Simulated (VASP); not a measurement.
Output of a VASP run:

**OSZICAR**
```
       N       E                     dE             d eps       ncg     rms          rms(c)
DAV:   1     0.646075168486E+02    0.64608E+02   -0.95158E+03   840   0.152E+03
DAV:   2    -0.176988383392E+02   -0.82306E+02   -0.73895E+02  1076   0.284E+02
DAV:   3    -0.217881852462E+02   -0.40893E+01   -0.40548E+01  1140   0.567E+01
DAV:   4    -0.219299188216E+02   -0.14173E+00   -0.14160E+00  1072   0.985E+00
DAV:   5    -0.219334426506E+02   -0.35238E-02   -0.35237E-02  1108   0.127E+00    0.307E+01
DAV:   6    -0.184116928116E+02    0.35217E+01   -0.18118E+01  1020   0.320E+01    0.315E+01
DAV:   7    -0.182520785514E+02    0.15961E+00   -0.14182E+00  1052   0.914E+00    0.238E+01
DAV:   8    -0.182443656344E+02    0.77129E-02   -0.29873E-01  1012   0.539E+00    0.912E+00
DAV:   9    -0.182302291257E+02    0.14137E-01   -0.54786E-02  1100   0.202E+00    0.661E-01
DAV:  10    -0.182303738099E+02   -0.14468E-03   -0.76307E-04  1036   0.274E-01    0.608E-01
DAV:  11    -0.182306120223E+02   -0.23821E-03   -0.11523E-03   992   0.369E-01    0.113E-01
DAV:  12    -0.182305882783E+02    0.23744E-04   -0.10959E-04   992   0.102E-01    0.148E-01
DAV:  13    -0.182305870757E+02    0.12026E-05   -0.61558E-06  1084   0.235E-02    0.509E-02
DAV:  14    -0.182305864514E+02    0.62437E-06   -0.76573E-07   528   0.842E-03
   1 F= -.18230586E+02 E0= -.18230586E+02  d E =-.182306E+02
```

**OUTCAR**
```
------------------------ aborting loop because EDIFF is reached ----------------------------------------
  FORCE on cell =-STRESS in cart. coord.  units (eV):
  Direction    XX          YY          ZZ          XY          YZ          ZX
  --------------------------------------------------------------------------------------
  Total       -0.0288264     -0.0288264     -0.0288264      0.0000000      0.0000000      0.0000000
  in kB       -1.5655770     -1.5655770     -1.5655770      0.0000000      0.0000000      0.0000000
  external PRESSURE =      -1.5655770 kB  Pullay stress =       0.0000000 kB
  volume of cell :       29.50
      direct lattice vectors                 reciprocal lattice vectors
     0.000000000  2.452442690  2.452442690    -0.203878363  0.203878363  0.203878363
     2.452442690  0.000000000  2.452442690     0.203878363 -0.203878363  0.203878363
     2.452442690  2.452442690  0.000000000     0.203878363  0.203878363 -0.203878363
 POSITION                                       TOTAL-FORCE (eV/Angst)
 -----------------------------------------------------------------------------------
      0.00000      0.00000      0.00000        -0.000000     -0.000000     -0.000000
      2.45244      2.45244      2.45244         0.000000      0.000000      0.000000
 -----------------------------------------------------------------------------------
    total drift:                                0.000000      0.000000      0.000000
  FREE ENERGIE OF THE ION-ELECTRON SYSTEM (eV)
  ---------------------------------------------------
  free  energy   TOTEN  =       -18.2305864514 eV

  energy  without entropy=      -18.2305861520  energy(sigma->0) =      -18.23058630

 reached required accuracy - stopping structural energy minimisation
```
(Selected blocks of OUTCAR.)

POSCAR:
```
YN
1
    0.0000000000     2.4524426897     2.4524426897
    2.4524426897     0.0000000000     2.4524426897
    2.4524426897     2.4524426897    -0.0000000000
Y N
1 1
Direct
  0.0000000000   0.0000000000   0.0000000000
  0.5000000000   0.5000000000   0.5000000000
```

Q: Reconstruct the remaining input files.

A: Several could match; the one computed here: the input of the run itself, PBE GGA, plane waves, VASP's PBE PAW potentials (set 64).

**KPOINTS**
```
Automatic
0
gamma
 9 9 9
0 0 0
```

### INCAR
```
ALGO = Normal
EDIFF = 1E-6
EDIFFG = -0.02
ENCUT = 620
GGA = PE
IBRION = 2
ISIF = 3
ISMEAR = 0
LASPH = T
LCHARG = F
LMAXMIX = 4
LREAL = F
LWAVE = F
NELM = 100
NSW = 40
PREC = Accurate
SIGMA = 0.05
SYSTEM = YN
```

POTCAR, in this order: Y_sv N (PBE.64 set). Program: vasp_std.

The compound is YN in the rock salt structure. It was relaxed first.
